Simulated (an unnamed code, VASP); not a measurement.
**Te2Mo (2H-MoTe2 bilayer, 3R (AB)) in two plane-wave programs**

Aim: how closely do two programs agree when they are given the same cell, functional and k mesh? The cell is taken from a series of runs on this material, whose earlier steps may have relaxed, scaled, displaced or heated it; both programs get it as it stands.

Program: the unnamed code. Level of theory: plane waves, with VASP 6.6.1 beside it; r2SCAN with D4. Results are calculated unless marked as measured.

**1. The structure**

The cell holds 6 atoms: 4 Te and 2 Mo. Cell: a = 3.548 Å, b = 3.548 Å, c = 28.749 Å, α = 90.0°, β = 90.0°, γ = 120.0°. Vacuum lies along c.

**2. The unnamed code: single point, r2SCAN with D4**

The unnamed code runs on its default PAW (the set named soft_2) files.

With cell and atoms fixed, the geometry can't cause a difference; cores, projectors, grids and the points listed under the comparison can.

Contents of input.yaml:

```yaml
crystal:
  lattice:
    - [3.5476124168, 0.0, 0.0]
    - [-1.7738062084, 3.0723224757, 0.0]
    - [0.0, 0.0, 28.7494211329]
  atoms:
    - { symbol: Te, position: [0.3333333333, 0.6666666667, 0.3130497814] }
    - { symbol: Mo, position: [0.0, 0.0, 0.3753804162] }
    - { symbol: Te, position: [0.3333333333, 0.6666666667, 0.4376696271] }
    - { symbol: Te, position: [0.6666666667, 0.3333333333, 0.5623218876] }
    - { symbol: Mo, position: [0.3333333333, 0.6666666667, 0.6246663856] }
    - { symbol: Te, position: [0.6666666667, 0.3333333333, 0.6869502186] }
kpoints:
  mp_grid: { grid: [18, 18, 1] }
  band_path:
    path: [[0, 0, 0], [0.5, 0, 0], [0.33333333, 0.33333333, 0], [0, 0, 0]]
    npoints: 16
hamiltonian:
  xc: r2scan
  dispersion: d4
scf:
  occupations: { method: fermi_dirac, width: 0.02585 }
  convergence: { dr2_threshold: 1.0e-10 }
efield:
  axis: 3
  dipole_correction: true
  ramp_position: 0.97
  ramp_width: 0.06
  amplitude: 0
output:
  dos: { projected: true, e_range: [-6, 5] }
  bader: true
  write_potential: true
  write_density: true
  volumetric_format: npy
  elf: true
```

Launch:

```bash
dft run input.yaml --threads 4 --pin off --max-ram 12288MiB --backend cpu --events-out ev --progress --plain --runs-dir out
```

Numbers of over 12 decimals in the logs are rounded to 6 here.

Output:

```text
Engine: dft, aarch64-unknown-linux-gnu
Pseudopotentials: kind: paw
Pseudopotential: Te, paw, valence charge 16, recommended cutoff 500 eV (meta_gga), Te.paw
Pseudopotential: Mo, paw, valence charge 14, recommended cutoff 500 eV (meta_gga), Mo.paw
Functional definition: r2SCAN
  parameter k0 = 0.174
  parameter k1 = 0.065
  parameter a1 = 4.9479
  exchange = r2scan_x(k0 = k0, k1 = k1, a1 = a1)
  correlation = r2scan_c
Crystal: 6 atoms, lattice volume = 313.352 Å³
Basis set: ecut = 500 eV, 8037 PW (Γ), exchange–correlation on 108×108×864 points (64 copies of the dense FFT grid, shifted against one another)
Bands: 56, of which v1, the nominal top of the filled ones, is band 46 counted from 1 (45 counted from 0)
Symmetry: 6 space group operations
Space group: P3m1 (ITA 156), of the structure as read, at distance tolerance 6.8e-5 Å
k-points: 37 of 324 (time reversal used)
Non-local potential: Te, projectors of the file, l = 0: 2, l = 1: 2, l = 2: 2, l = 3: 2
Non-local potential: Mo, projectors of the file, l = 0: 3, l = 1: 2, l = 2: 2, l = 3: 1
PAW form: soft (Blöchl's): semilocal exchange-correlation on the pseudo side does not see the compensation charge
PAW frozen core: Te, regenerated for the run's functional (the file was generated under x = pbe(κ = 0.804, μ = 0.219515), c = pbe(β = 0.066725))
PAW frozen core: Mo, regenerated for the run's functional (the file was generated under x = pbe(κ = 0.804, μ = 0.219515), c = pbe(β = 0.066725))
PAW one-centre angular grid: Te, 590 points (default); XC on 160 Gauss nodes
PAW one-centre angular grid: Mo, 590 points (default); XC on 160 Gauss nodes
Initial density: superposition of atomic densities (neutral atoms: chi_scale 0, normalization atom), corrected by the library's trained network
Initial wavefunctions: pseudopotential atomic-orbital guess
Functional: x = r2scan, c = r2scan; τ floored in thin density (d = 2e-4 eV/Å³)
SCF iter   1: F=—  HF=-37917.083827 eV  |F-HF|=—  |Δ(HF+E_count)|=         —  Δρ=5.56e-3  dr2=2.19e-1  dr2_τ=3.78e-2  ethr=1.77e-3  p=0.002 e·Å  D=1.05e-3 V/Å  ΔV_dip=-0.03 eV  dr2_dipole=1.81e-10  V_vac-E_F(+/−)=4.28/4.31 eV  ⟨swp⟩=12.0  Hψ=9642  notcnv=0  defer=12
efield: sawtooth ramp at fractional position 0.9700 (set: `efield.ramp_position`, or a place that a band, a saddle search or an elastic batch's reference lends), width 0.0600; the density the first Hamiltonian is built on has a dipole p = 0.002 e·Å; the dipole correction subtracts the counter field D = 1.05e-3 V/Å, which shifts the + side's vacuum level by -0.03 eV against the − side's; the planar-averaged density in the ramp window peaks in size at 1.5e-5 e/Å³
preconditioner: auto → Resta (q_TF=auto, 2.224 Å⁻¹)  ε∞=3.7  [insulator: Δε(μ)=1.117 eV  Ē_g=7.698 eV  σ=0.026 eV  W_gap=1.00  n_scr=74 (ndim 8)  ℏωp=12.6 eV  f_vac=0.503  D(μ)=0.00/eV (n_scr^D=0)  ε∞_Penn≈3.7  vacuum switching on, ρ_ref=4.3e-3 e/Å³]
SCF iter   2: F=—  HF=-37917.144926 eV  |F-HF|=—  |Δ(HF+E_count)|=   6.11e-2  Δρ=4.13e-3  dr2=1.47e-1  dr2_τ=1.47e-2  ethr=2.38e-4  p=0.002 e·Å  D=9.71e-4 V/Å  ΔV_dip=-0.03 eV  dr2_dipole=2.42e-5  V_vac-E_F(+/−)=4.68/4.71 eV  ⟨swp⟩=3.0  Hψ=3469  notcnv=0  defer=114
SCF iter   3: F=—  HF=-37917.133095 eV  |F-HF|=—  |Δ(HF+E_count)|=   1.18e-2  Δρ=2.07e-3  dr2=5.15e-3  dr2_τ=3.63e-4  ethr=1.60e-4  p=0.002 e·Å  D=1.30e-3 V/Å  ΔV_dip=-0.04 eV  dr2_dipole=2.15e-6  V_vac-E_F(+/−)=4.47/4.51 eV  ⟨swp⟩=2.6  Hψ=2549  notcnv=0  defer=114
SCF iter   4: F=—  HF=-37917.140768 eV  |F-HF|=—  |Δ(HF+E_count)|=   7.67e-3  Δρ=6.14e-4  dr2=4.80e-3  dr2_τ=2.15e-4  ethr=5.60e-6  p=0.003 e·Å  D=1.75e-3 V/Å  ΔV_dip=-0.05 eV  dr2_dipole=6.62e-9  V_vac-E_F(+/−)=4.43/4.48 eV  ⟨swp⟩=3.0  Hψ=4293  notcnv=0  defer=114
SCF iter   5: F=—  HF=-37917.140326 eV  |F-HF|=—  |Δ(HF+E_count)|=   4.43e-4  Δρ=1.62e-4  dr2=2.75e-4  dr2_τ=4.52e-6  ethr=5.21e-6  p=0.003 e·Å  D=1.76e-3 V/Å  ΔV_dip=-0.05 eV  dr2_dipole=1.21e-8  V_vac-E_F(+/−)=4.44/4.49 eV  ⟨swp⟩=2.0  Hψ=2355  notcnv=0  defer=114
SCF iter   6: F=—  HF=-37917.140343 eV  |F-HF|=—  |Δ(HF+E_count)|=   1.72e-5  Δρ=5.39e-5  dr2=6.51e-6  dr2_τ=7.10e-7  ethr=2.99e-7  p=0.003 e·Å  D=1.76e-3 V/Å  ΔV_dip=-0.05 eV  dr2_dipole=6.98e-11  V_vac-E_F(+/−)=4.43/4.48 eV  ⟨swp⟩=2.2  Hψ=2594  notcnv=0  defer=114
SCF iter   7: F=—  HF=-37917.140523 eV  |F-HF|=—  |Δ(HF+E_count)|=   1.80e-4  Δρ=1.67e-5  dr2=8.43e-7  dr2_τ=3.32e-8  ethr=7.08e-9  p=0.003 e·Å  D=1.76e-3 V/Å  ΔV_dip=-0.05 eV  dr2_dipole=5.51e-10  V_vac-E_F(+/−)=4.43/4.48 eV  ⟨swp⟩=2.3  Hψ=3021  notcnv=0  defer=114
SCF iter   8: F=—  HF=-37917.140526 eV  |F-HF|=—  |Δ(HF+E_count)|=   2.85e-6  Δρ=8.08e-6  dr2=6.36e-7  dr2_τ=3.60e-8  ethr=9.16e-10  p=0.003 e·Å  D=1.76e-3 V/Å  ΔV_dip=-0.05 eV  dr2_dipole=6.65e-9  V_vac-E_F(+/−)=4.43/4.48 eV  ⟨swp⟩=2.6  Hψ=3460  notcnv=0  defer=114
SCF iter   9: F=—  HF=-37917.140526 eV  |F-HF|=—  |Δ(HF+E_count)|=   4.85e-8  Δρ=5.17e-6  dr2=2.67e-7  dr2_τ=1.66e-8  ethr=6.91e-10  p=0.003 e·Å  D=1.76e-3 V/Å  ΔV_dip=-0.05 eV  dr2_dipole=6.14e-9  V_vac-E_F(+/−)=4.43/4.48 eV  ⟨swp⟩=2.0  Hψ=2458  notcnv=0  defer=114
SCF iter  10: F=—  HF=-37917.140526 eV  |F-HF|=—  |Δ(HF+E_count)|=   3.60e-8  Δρ=2.26e-6  dr2=4.79e-8  dr2_τ=1.67e-10  ethr=2.90e-10  p=0.003 e·Å  D=1.76e-3 V/Å  ΔV_dip=-0.05 eV  dr2_dipole=8.98e-12  V_vac-E_F(+/−)=4.43/4.48 eV  ⟨swp⟩=2.0  Hψ=2201  notcnv=0  defer=114
SCF iter  11: F=—  HF=-37917.140526 eV  |F-HF|=—  |Δ(HF+E_count)|=   1.85e-8  Δρ=6.28e-7  dr2=1.14e-8  dr2_τ=8.36e-11  ethr=5.21e-11  p=0.003 e·Å  D=1.76e-3 V/Å  ΔV_dip=-0.05 eV  dr2_dipole=5.66e-9  V_vac-E_F(+/−)=4.43/4.48 eV  ⟨swp⟩=2.0  Hψ=2482  notcnv=0  defer=114
SCF iter  12: F=—  HF=-37917.140526 eV  |F-HF|=—  |Δ(HF+E_count)|=   2.01e-9  Δρ=2.20e-7  dr2=4.06e-10  dr2_τ=8.92e-12  ethr=1.24e-11  p=0.003 e·Å  D=1.76e-3 V/Å  ΔV_dip=-0.05 eV  dr2_dipole=1.10e-12  V_vac-E_F(+/−)=4.43/4.48 eV  ⟨swp⟩=2.0  Hψ=2476  notcnv=0  defer=114
SCF iter  13: F=—  HF=-37917.140526 eV  |F-HF|=—  |Δ(HF+E_count)|=  7.06e-10  Δρ=1.27e-7  dr2=1.12e-10  dr2_τ=8.45e-12  ethr=1.00e-12  p=0.003 e·Å  D=1.76e-3 V/Å  ΔV_dip=-0.05 eV  dr2_dipole=1.80e-12  V_vac-E_F(+/−)=4.43/4.48 eV  ⟨swp⟩=12.8  Hψ=6632  notcnv=0
SCF iter  14: F=-37917.140526 eV  HF=-37917.140526 eV  |F-HF|=3.64e-11  |Δ(HF+E_count)|=  8.00e-11  Δρ=6.83e-8  dr2=6.14e-11  dr2_τ=2.94e-12  ethr=1.00e-12  p=0.003 e·Å  D=1.76e-3 V/Å  ΔV_dip=-0.05 eV  dr2_dipole=4.94e-13  V_vac-E_F(+/−)=4.43/4.48 eV  ⟨swp⟩=3.2  Hψ=4219  notcnv=0
SCF 1 converged in 14 iterations: F = -37917.140526 eV  dr2 = 6.14e-11
  greatest PAW one-centre occupation: 0.997 electrons in one spin orbital (limit 2), on the Te atom at site 3 (counted from 0), in its partial waves of l = 2
NSCF: frozen V_eff on 49 k-points
efield: sawtooth ramp at fractional position 0.9700 (kept from the solve that this one continues, or follows in the run), width 0.0600; the density the first Hamiltonian is built on has a dipole p = 0.003 e·Å; the dipole correction subtracts the counter field D = 1.76e-3 V/Å, which shifts the + side's vacuum level by -0.05 eV against the − side's; the planar-averaged density in the ramp window peaks in size at 1.4e-6 e/Å³
WARN: The output density's exchange-correlation potential varies sharply where the density is thin. Do not read a vacuum level from v_tot or v_xc, or from such a field of the output density. On a cell that repeats whose density bears no net charge and no dipole along the vacuum's axis use v_es (v_loc + v_h of the components); under efield.dipole_correction with no amplitude use v_es + v_field, which holds any externa [...]
SCF converged after 14 iterations
Free energy (F): -37917.140526 eV
Harris-Foulkes:  -37917.140526 eV  (|F-HF|=3.64e-11)
Internal energy: -37917.140526 eV  (E = F + TS)
E sigma→0 (E₀):  -37917.140526 eV
Fermi energy:    3.795541 eV
Dipole field:    D = 0.001756 V/Å  (p = 0.003041 e·Å, saw-weighted, corrected)
Work function:   Φ+ = 4.4301 eV   Φ− = 4.4806 eV
Levels:          The Fermi level and band energies are counted from a zero that moves with the ramp; work functions are not
--- Per-component energies (eV) ---
  E_band       = -2045.871601
  E_kinetic    = 1604.860719
  E_local      = -101925.609343  (includes V_loc(G=0)·N_el)
  E_nonlocal   = -953.583729
  E_hartree    = 50992.356210
  E_xc         = -818.202439
  E_vxc        = -959.672933  (∫ρ·V_xc dr)
  E_paw        = -25182.393460  (= ΣΔE_a)
  E_vpaw       = -1857.843187  (= ΣTr[D̂ρ^β])
  E_aug_tail   = -0.000152  (compensation charges beyond the density's cutoff)
  E_vtau       = 61.264875  (kinetic-family band-sum trace: ∫τ·v_τ [+ j·A + Jᵃ·Aᵃ] dr)
  E_efield     = 0.000003  (sawtooth field / dipole correction)
  E_vefield    = -0.000021  (∫n·V_field dr)
  E_ewald      = 38365.649299
  E_disp       = -0.914649  (pairwise vdW)
  E_core_change = 0.697015  (= ΣΔE_core)
  E_smearing   = -0.000000  (= −TS)
  E_closure    = -0.000000  (closes the sum)
  Σ components = -37917.140526   (vs F -37917.140526, Δ=0.00e0)
--- Band table (eV; the first three rows and the last of 37) ---
  k-point 0: bands = [... 42 lower, 2.2323, 2.2323, 2.6326, 3.2220, 6.3490, 6.3490, 6.4345, 6.4345, ... 6 higher]
  k-point 1: bands = [... 42 lower, 2.2163, 2.3551, 2.6407, 3.2098, 6.1760, 6.2571, 6.3797, 6.4358, ... 6 higher]
  k-point 2: bands = [... 42 lower, 2.2030, 2.4790, 2.6441, 3.1411, 5.8205, 5.8634, 5.9029, 6.0019, ... 6 higher]
  k-point 36: bands = [... 42 lower, 1.2916, 1.3678, 3.1794, 3.2359, 4.3359, 4.3784, 5.2049, 5.2416, ... 6 higher]
--- Bader charges: 6 sites ---
  site symbol  charge [e]  shift [e]
     0     Te     -0.3429     0.0003
     1     Mo      0.6844     0.0006
     2     Te     -0.3421     0.0003
     3     Te     -0.3405     0.0003
     4     Mo      0.6832     0.0006
     5     Te     -0.3422     0.0003
  estimated error of the sums over rays = 6.4e-4 e
```

The job ended after 80 s (4 threads of Arm Neoverse V1, shared host; peak memory 1.8 GiB).

**3. VASP: single point, r2SCAN with D4**

The same cell, functional, mesh and smearing now go to VASP, with its own data sets.

Lines of VASP's logs that name or quote its potential files are left out.

Contents of INCAR:

```
SYSTEM = Te2Mo
PREC = Accurate
ENCUT = 440
EDIFF = 1E-06
NELM = 120
ISMEAR = -1
SIGMA = 0.02585
LREAL = .FALSE.
ALGO = Normal
METAGGA = R2SCAN
IVDW = 13
VDW_S6 = 1
VDW_S8 = 0.6018749
VDW_A1 = 0.51559235
VDW_A2 = 5.77342911
LASPH = .TRUE.
NBANDS = 32
LORBIT = 11
LWAVE = .FALSE.
LCHARG = .FALSE.
ISIF = 2
LDIPOL = .TRUE.
IDIPOL = 3
DIPOL = 0.5 0.5 0.5
LVHAR = .TRUE.
GGA_COMPAT = .FALSE.
EFERMI = MIDGAP
NELMDL = -8
LMIXTAU = .TRUE.
KPAR = 2
```

Contents of POSCAR:

```
Te2Mo
1.0
    3.5476124168      0.0000000000      0.0000000000
   -1.7738062084      3.0723224757      0.0000000000
    0.0000000000      0.0000000000     28.7494211329
Te Mo
4 2
Direct
    0.3333333333      0.6666666667      0.3130497814
    0.3333333333      0.6666666667      0.4376696271
    0.6666666667      0.3333333333      0.5623218876
    0.6666666667      0.3333333333      0.6869502186
    0.0000000000      0.0000000000      0.3753804162
    0.3333333333      0.6666666667      0.6246663856
```

Contents of KPOINTS:

```
Automatic mesh
0
Gamma
18 18 1
0 0 0
```

The projector-augmented-wave data sets are Te and Mo_sv (PBE family, release 64).

Launch:

```bash
mpirun -np 2 vasp_std
```

Output:

```text
[banner, memory and clock lines left out]
running    2 mpi-ranks, on    1 nodes
 distrk:  each k-point on    1 cores,    2 groups
 distr:  one band on    1 cores,    1 groups

 POSCAR found type information on POSCAR TeMo
 POSCAR found :  2 types and       6 ions
|                                                                             |
|               ----> ADVICE to this user running VASP <----                  |
|                                                                             |
|     You enforced a specific xc type in the INCAR file but a different       |
|     [... a line on the potential file left out ...]
|     I HOPE YOU KNOW WHAT YOU ARE DOING!                                     |
|                                                                             |

 LDA part: xc-table for (None), standard interpolation
 POSCAR, INCAR and KPOINTS ok, starting setup
 FFT: planning ... GRIDC
 FFT: planning ... GRID_SOFT
 FFT: planning ... GRID
 WAVECAR not read
 entering main loop
       N       E                     dE             d eps       ncg     rms          rms(c)
DAV:   1     0.227607614466E+03    0.22761E+03   -0.24510E+04  3024   0.117E+03
DAV:   2    -0.146748502812E+03   -0.37436E+03   -0.36666E+03  3104   0.282E+02
DAV:   3    -0.170639333637E+03   -0.23891E+02   -0.23494E+02  2992   0.630E+01
DAV:   4    -0.171456214270E+03   -0.81688E+00   -0.81217E+00  3400   0.113E+01
DAV:   5    -0.171472157985E+03   -0.15944E-01   -0.15938E-01  3120   0.172E+00
DAV:   6    -0.171472515081E+03   -0.35710E-03   -0.35702E-03  3408   0.235E-01
DAV:   7    -0.171472524463E+03   -0.93817E-05   -0.93810E-05  3120   0.396E-02
DAV:   8    -0.171472524712E+03   -0.24941E-06   -0.24938E-06  2600   0.604E-03    0.238E+01
DAV:   9    -0.164723679048E+03    0.67488E+01   -0.85616E+00  2680   0.218E+01    0.839E+00
DAV:  10    -0.161553425017E+03    0.31703E+01   -0.32837E+00  2680   0.858E+00    0.464E+00
DAV:  11    -0.161972062291E+03   -0.41864E+00   -0.20587E+00  2568   0.740E+00    0.428E+00
DAV:  12    -0.161760815089E+03    0.21125E+00   -0.16806E-01  2720   0.198E+00    0.194E+00
DAV:  13    -0.160778981371E+03    0.98183E+00   -0.31906E-01  2632   0.310E+00    0.572E-01
DAV:  14    -0.160248273205E+03    0.53071E+00   -0.25279E-02  2824   0.119E+00    0.472E-01
[...]
DAV:  37    -0.155465533761E+03    0.92660E-01   -0.13063E-02  2368   0.663E-01    0.256E-01
DAV:  38    -0.155446815784E+03    0.18718E-01   -0.32601E-02  2368   0.117E+00    0.238E-01
DAV:  39    -0.155446907205E+03   -0.91421E-04   -0.35904E-04  2808   0.840E-02    0.244E-01
DAV:  40    -0.155435404109E+03    0.11503E-01   -0.44871E-03  2392   0.446E-01    0.265E-01
DAV:  41    -0.155433457232E+03    0.19469E-02   -0.58714E-04  2696   0.154E-01    0.263E-01
DAV:  42    -0.155435602921E+03   -0.21457E-02   -0.17893E-03  2376   0.283E-01    0.242E-01
DAV:  43    -0.155433733222E+03    0.18697E-02   -0.21609E-04  2104   0.936E-02    0.241E-01
DAV:  44    -0.155433734035E+03   -0.81248E-06   -0.39290E-06  2632   0.879E-03
   1 F= -.15634671E+03 E0= -.15634671E+03  d E =-.468268E-10
```

[end of part 1 of 2]

[Lines on the potential files, build, host, timing and source positions are cut from VASP's logs without a mark.]

[Logs are printed without paths, hosts, clocks, repeated set-up lines and the standing remarks that a program may print on its own settings, such as how far it seeks lower states.]

[Hosts, paths, dates, database ids (printed as entryN), source tags and the programs' standing remarks are cut or masked in the printed files.]

[VASP runs that did not converge can be left out without a line of their own.]
